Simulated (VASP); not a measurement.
Input:

```
NaCl
1.0
    4.01950     0.00000     0.00000
    0.00000     5.68443     0.00000
    0.00000     0.00000    27.17667
Na Cl
6 6
Direct
  0.00000   0.00000   0.31512
  0.50000   0.50000   0.38907
  0.00000   0.00000   0.46302
  0.50000   0.50000   0.53698
  0.00000   0.00000   0.61093
  0.50000   0.50000   0.68488
  0.50000   0.00000   0.38907
  0.00000   0.50000   0.31512
  0.50000   0.00000   0.53698
  0.00000   0.50000   0.46302
  0.50000   0.00000   0.68488
  0.00000   0.50000   0.61093
```

Calculation: PBE GGA, VASP's PBE PAW potentials (set 64) (plane waves; VASP). Settings: PREC = Normal, EDIFF = 1E-5, 400 eV cut-off, 5×4×1 Γ-centred mesh, Gaussian smearing of 0.050 eV, potentials Na_pv Cl.

Q: The ions are relaxed. Predict the relaxed structure.

A: 
```
NaCl
1.0
    4.01950     0.00000     0.00000
    0.00000     5.68443     0.00000
    0.00000     0.00000    27.17667
Na Cl
6 6
Direct
  0.00000   0.00000   0.32157
  0.50000   0.50000   0.38434
  0.00000   0.00000   0.46455
  0.50000   0.50000   0.53545
  0.00000   0.00000   0.61566
  0.50000   0.50000   0.67843
  0.50000   0.00000   0.38859
  0.00000   0.50000   0.31415
  0.50000   0.00000   0.53781
  0.00000   0.50000   0.46219
  0.50000   0.00000   0.68585
  0.00000   0.50000   0.61141
```

Q: How much energy does the relaxation gain?

A: The energy (σ→0) changes by -7.4 meV/atom, in 10 ionic steps.

```
step  E(σ→0) (eV)  max force (eV/Å)  pressure (GPa)  volume (Å³)
----  -----------  ----------------  --------------  -----------
1        -39.6640             0.346           -0.35       620.95
2        -39.6811             0.309           -0.34       620.95
3        -39.7186             0.175           -0.29       620.95
4        -39.7223             0.265           -0.17       620.95
5        -39.7331             0.155           -0.23       620.95
6        -39.7406             0.098           -0.22       620.95
7        -39.7459             0.053           -0.20       620.95
8        -39.7463             0.059           -0.19       620.95
9        -39.7489             0.047           -0.19       620.95
10       -39.7533             0.021           -0.19       620.95
```

The cell is a thin slab with vacuum, built from NaCl (rock salt): (110) face.
